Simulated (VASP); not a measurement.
Calculation: PBE GGA, VASP's PBE PAW potentials (set 64) (plane waves; VASP).

VASP input:

**POSCAR**
```
TiO2
4.5179630
  1.0000000000   0.0000000000   0.0000000000
  0.0000000000   1.0000000000   0.0000000000
  0.0000000000   0.0000000000   0.6433288630
Ti O
2 4
Cartesian
  0.5000000000   0.5000000000   0.0000000000
  0.0000000000   0.0000000000   0.3216644315
  0.6956800000   0.6956800000   0.3216644315
  0.3043200000   0.3043200000   0.3216644315
  0.8043200000   0.1956800000   0.0000000000
  0.1956800000   0.8043200000   0.0000000000
```

File KPOINTS:
```
Regular mesh
0
G
10 10 15
```

INCAR:
```
LASPH = .TRUE.   # aspherical one-centre terms
GGA = PE
EDIFF = 1E-6   # SCF stop (eV)
LREAL = .FALSE.   # projection in real space or not
LCHARG = .FALSE.
LWAVE = .FALSE.
ISIF = 2   # forces and stress, cell fixed
ENCUT = 400
LMAXMIX = 4   # l cut-off of mixed one-centre charges
SYSTEM = TiO2
PREC = Accurate
ALGO = Normal
SIGMA = 0.02   # width (eV)
ISMEAR = -1   # Fermi-Dirac
NELM = 100
```

POTCAR, in this order: Ti_sv O (PBE.64 set). Program: vasp_std.

At this cut-off the stress carries a Pulay error, which pulls relaxed volumes low. Gaps are read on the run's mesh, which can miss a band edge.

Task: What does the run give for the energy per atom (σ→0), pressure, largest force, band gap (on the k-mesh)?

Result: 
- energy per atom (σ→0): -8.911 eV/atom
- band gap (on the k-mesh): 1.98 eV
- pressure: 12.97 GPa
- largest force: 0.290 eV/Å

File OSZICAR:
```
...
DAV:   8    -0.536235403827E+02   -0.10515E+00   -0.34333E+00 11536   0.177E+01    0.393E+00
DAV:   9    -0.534614166129E+02    0.16212E+00   -0.16706E+00 11848   0.119E+01    0.121E+00
DAV:  10    -0.534637965534E+02   -0.23799E-02   -0.11828E-01 11796   0.271E+00    0.262E-01
DAV:  11    -0.534634006608E+02    0.39589E-03   -0.91603E-03 12412   0.776E-01    0.637E-02
DAV:  12    -0.534634080391E+02   -0.73783E-05   -0.49170E-04 11428   0.183E-01    0.533E-02
DAV:  13    -0.534633942160E+02    0.13823E-04   -0.52782E-05 11764   0.498E-02    0.112E-02
DAV:  14    -0.534633943853E+02   -0.16935E-06   -0.56123E-06  9688   0.215E-02
   1 F= -.53463394E+02 E0= -.53463394E+02  d E =-.902902E-14
```

The structure is rutile TiO2 from a computed database, with its cell scaled on purpose; how it stands against other phases isn't given here. The cell was not relaxed, and the positive pressure shows that it is compressed. The run is one of a series of settings (KPOINTS 10×10×15 Γ-centred mesh against the base run), some of them coarse on purpose.
